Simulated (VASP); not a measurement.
Nb (bcc) relaxed at rising pressure, in one space group throughout; other phases were not tried. The pressures are those reached. All values below come from PBEsol GGA, VASP's PBE PAW potentials (set 64) (plane waves; VASP 6.6.1).

| P (GPa) | V (Å³/atom) | k-mesh |
|---|---|---|
| -0.01 | 17.446 | 16×16×16 |
| 5.01 | 17.010 | 16×16×16 |
| 9.83 | 16.640 | 16×16×16 |
| 19.92 | 15.966 | 16×16×16 |
| 29.93 | 15.387 | 16×16×16 |

The run at 44.99 GPa used a 17×17×17 mesh, and such a change of mesh can leave a small step in the series.

**Question.** Fit an equation of state and predict the volume at 44.99 GPa.

**Answer.** Least squares on the third-order Birch-Murnaghan form, P = (3B0/2)(y⁷ − y⁵)[1 + (3/4)(B′ − 4)(y² − 1)] with y = (V0/V)^(1/3), gives V0 = 17.442 Å³/atom, B0 = 193 GPa and B′ = 3.4, and so 14.660 Å³/atom. The run gave 14.607 Å³/atom, -0.4 % from the fit. Its different k-mesh may account for much of this difference, so it isn't a clean test of the equation of state.
